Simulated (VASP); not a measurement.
# SnCl₂: screened Coulomb integrals of an active space by constrained RPA

SnCl₂, molecule in box, 3 atoms in the cell. PBE, constrained RPA for the effective Coulomb interaction; PAW potentials Cl_GW, Sn_d_GW (PBE set).

Room added around the molecule (Å): 8; Target states: HOMO-1 to LUMO+1; Empty bands asked for: 302; Cutoff of the response function (eV): 80.

## Input

INCAR.step1:
```
SYSTEM = SnCl2
  ENCUT = 350
  PREC = Accurate
  ISMEAR = -1
  SIGMA = 0.02
  LASPH = .TRUE.
  EDIFF = 1E-7
  GGA = PE
  ALGO = Normal
  NELM = 150
  LWAVE = .TRUE.
  LCHARG = .FALSE.
```

INCAR.step2, as INCAR.step1 but for:
```
- NELM = 150
+ NELM = 40
+ NELMIN = 12
+ NBANDS = 316
+ LOPTICS = .TRUE.
```

INCAR.step3:
```
ENCUT = 350
PREC = Accurate
ISMEAR = -1
SIGMA = 0.02
LASPH = True
GGA = PE
ALGO = CRPA
NBANDS = 316
ENCUTGW = 80
PRECFOCK = Fast
LOCALIZED_BASIS = BLOCH
LWAVE = False
LCHARG = False
NCRPA_BANDS = 13 14 15 16
NTARGET_STATES = 13 14 15 16
```

KPOINTS:
```
k-points
0
Gamma
  1 1 1
```

POSCAR:
```
SnCl2
1.0
    9.9500000000      0.0000000000      0.0000000000
    0.0000000000     11.0300000000      0.0000000000
    0.0000000000      0.0000000000      9.1500000000
Cl Sn
2 1
Direct
    0.5980452300      0.6371350800      0.5627650300
    0.4450402000      0.3628649200      0.4372349700
    0.4019547700      0.5735086200      0.4389836000
```

Commands (each step's output is kept before the next begins):
```
cat potpaw_PBE.64/Cl_GW/POTCAR potpaw_PBE.64/Sn_d_GW/POTCAR > POTCAR
cp INCAR.step1 INCAR
mpirun -np 4 vasp_std > vasp.out
cp INCAR.step2 INCAR
mpirun -np 4 vasp_std > vasp.out
cp INCAR.step3 INCAR
mpirun -np 4 vasp_std > vasp.out
```

## Result

- Screened Coulomb integral, mean over all pairs of target states (eV): 5.84
- Bare Coulomb integral, mean over all pairs (eV): 6.98
- Screened exchange between different states, mean (eV): 0.27
- Bare exchange between different states, mean (eV): 0.46

Target levels:

| Band | Energy (eV) | Occupation |
|---|---|---|
| 13 | -6.80 | 1.00 |
| 14 | -6.36 | 1.00 |
| 15 | -3.18 | 0.00 |
| 16 | -0.96 | 0.00 |

Screened density-density integrals (eV):

| Band | 13 | 14 | 15 | 16 |
|---|---|---|---|---|
| 13 | 6.94 | 5.93 | 5.37 | 5.28 |
| 14 | 5.93 | 6.38 | 5.88 | 5.74 |
| 15 | 5.37 | 5.88 | 6.61 | 5.64 |
| 16 | 5.28 | 5.74 | 5.64 | 5.84 |

Screened exchange integrals (eV):

| Band | 13 | 14 | 15 | 16 |
|---|---|---|---|---|
| 13 | 6.94 | 0.37 | 0.05 | 0.11 |
| 14 | 0.37 | 6.38 | 0.32 | 0.53 |
| 15 | 0.05 | 0.32 | 6.61 | 0.25 |
| 16 | 0.11 | 0.53 | 0.25 | 5.84 |

Bare density-density integrals (eV):

| Band | 13 | 14 | 15 | 16 |
|---|---|---|---|---|
| 13 | 9.47 | 7.35 | 5.88 | 5.90 |
| 14 | 7.35 | 7.81 | 6.91 | 6.78 |
| 15 | 5.88 | 6.91 | 8.17 | 6.79 |
| 16 | 5.90 | 6.78 | 6.79 | 7.01 |

Limits: another level lies only 0.12 eV from the targets, so small changes of the settings can swap it in.

VASP 6.6.1 took 80 s on 4 cores (Intel Xeon 6975P-C (Granite Rapids)), a shared host.
